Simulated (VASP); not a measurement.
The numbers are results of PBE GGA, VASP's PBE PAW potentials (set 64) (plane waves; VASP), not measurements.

The input files of a VASP run:

KPOINTS:
```
Automatic mesh
0
Gamma
5 5 3
0 0 0
```

**POSCAR**
```
SnS2
1
    3.6743100000     0.0000000000     0.0000000000
   -1.8371550000     3.1820460000     0.0000000000
    0.0000000000     0.0000000000     6.2288300000
Sn S
1 2
Direct
 -0.0036440000  -0.0020110000  -0.0106320000
  0.3270300000   0.6615770000   0.2383340000
  0.6766140000   0.3404340000   0.7722970000
```

**INCAR**
```
ALGO  =  Normal
EDIFF  =  1E-6
ENCUT  =  300
GGA  =  PE
ISIF  =  2
ISMEAR  =  -1
LASPH  =  .True.
LCHARG  =  .False.
LMAXMIX  =  4
LREAL  =  .False.
LWAVE  =  .False.
NELM  =  100
PREC  =  Accurate
SIGMA  =  0.02
SYSTEM  =  SnS2
```

POTCAR, in this order: Sn_d S (PBE.64 set). Program: vasp_std.

Problem. What will the output report for the number of irreducible k-points (NKPTS), largest plane-wave count, number of space-group operations, FFT grid (NGX, NGY, NGZ)?

Solution. 
```yaml
number of irreducible k-points (NKPTS): 38
largest_plane_wave_count: 881
number_of_space_group_operations: 1
FFT grid (NGX, NGY, NGZ): 24 × 24 × 36
```

The structure comes from a computed database's SnS2 entry; how it stands against other phases isn't given here. The cell was not relaxed at this level, atoms are displaced from their ideal sites.
